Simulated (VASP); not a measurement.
Computed with PBE GGA, VASP's PBE PAW potentials (set 64) (plane waves; VASP).

A VASP calculation is set up with these files.

File POSCAR:
```
CuAu
1
    2.8507000000     0.0000000000     0.0000000000
    0.0000000000     2.8507000000     0.0000000000
    0.0000000000     0.0000000000     3.5816100000
Cu Au
1 1
Direct
  0.4945140000   0.4953120000   0.5034670000
  0.0054860000   0.0046880000  -0.0034670000
```

File KPOINTS:
```
Automatic mesh
0
Gamma
9 9 7
0 0 0
```

INCAR:
```
EDIFF = 1E-6
SIGMA = 0.1   # width (eV)
ENCUT = 300
LREAL = .False.   # projection in real space or not
GGA = PE   # PBE
ISMEAR = -1
PREC = Accurate
LCHARG = .False.
LWAVE = .False.
NELM = 100
SYSTEM = CuAu
ALGO = Normal   # blocked Davidson
ISIF = 2   # forces and stress, cell fixed
LASPH = .True.   # aspherical one-centre terms
LMAXMIX = 6   # l cut-off of mixed one-centre charges
```

POTCAR, in this order: Cu Au (PBE.64 set). Program: vasp_std.

The resulting files:

**OSZICAR**
```
       N       E                     dE             d eps       ncg     rms          rms(c)
DAV:   1     0.898013107330E+02    0.89801E+02   -0.79961E+03  9427   0.131E+03
DAV:   2    -0.567203954947E+01   -0.95473E+02   -0.90907E+02  8744   0.255E+02
DAV:   3    -0.801692038648E+01   -0.23449E+01   -0.23236E+01 10774   0.476E+01
DAV:   4    -0.804196910542E+01   -0.25049E-01   -0.25045E-01  9661   0.425E+00
DAV:   5    -0.804280986935E+01   -0.84076E-03   -0.84076E-03 12630   0.836E-01    0.115E+01
DAV:   6    -0.753103441671E+01    0.51178E+00   -0.87376E+00  8644   0.818E+01    0.547E+00
DAV:   7    -0.712833912638E+01    0.40270E+00   -0.32080E+00 10512   0.861E+01    0.560E+00
DAV:   8    -0.707679139791E+01    0.51548E-01   -0.24993E-01 11615   0.123E+01    0.271E+00
DAV:   9    -0.706948520434E+01    0.73062E-02   -0.25701E-02 13385   0.393E+00    0.156E-01
DAV:  10    -0.706909028842E+01    0.39492E-03   -0.34526E-03 12609   0.871E-01    0.829E-02
DAV:  11    -0.706909293137E+01   -0.26430E-05   -0.10733E-04 12861   0.252E-01    0.408E-02
DAV:  12    -0.706908565680E+01    0.72746E-05   -0.17108E-05 11666   0.139E-01    0.236E-03
DAV:  13    -0.706908558071E+01    0.76083E-07   -0.49128E-07  5198   0.733E-03
   1 F= -.70690856E+01 E0= -.70615434E+01  d E =-.150844E-01
```

**OUTCAR**
```
------------------------ aborting loop because EDIFF is reached ----------------------------------------
  FORCE on cell =-STRESS in cart. coord.  units (eV):
  Direction    XX          YY          ZZ          XY          YZ          ZX
  --------------------------------------------------------------------------------------
  Total        0.4512757      0.4542817      0.7610339      0.0108745     -0.0155523     -0.0181384
  in kB       24.8411231     25.0065889     41.8922077      0.5986009     -0.8560987     -0.9984559
  external PRESSURE =      30.5799732 kB  Pullay stress =       0.0000000 kB
  volume of cell :       29.11
      direct lattice vectors                 reciprocal lattice vectors
     2.850700000  0.000000000  0.000000000     0.350791034  0.000000000  0.000000000
     0.000000000  2.850700000  0.000000000     0.000000000  0.350791034  0.000000000
     0.000000000  0.000000000  3.581610000     0.000000000  0.000000000  0.279204045
 POSITION                                       TOTAL-FORCE (eV/Angst)
 -----------------------------------------------------------------------------------
      1.40971      1.41199      1.80322         0.124699      0.106678     -0.179342
      0.01564      0.01336      3.56919        -0.124699     -0.106678      0.179342
 -----------------------------------------------------------------------------------
    total drift:                               -0.000660     -0.000545     -0.000643
  FREE ENERGIE OF THE ION-ELECTRON SYSTEM (eV)
  ---------------------------------------------------
  free  energy   TOTEN  =        -7.0690855807 eV

  energy  without entropy=       -7.0540011655  energy(sigma->0) =       -7.06154337
```
(Selected blocks of OUTCAR.)

At this cut-off the stress carries a Pulay error, which pulls relaxed volumes low.

The structure comes from a computed database's CuAu entry; how it stands against other phases isn't given here. The cell was not relaxed at this level, atoms are displaced from their ideal sites.
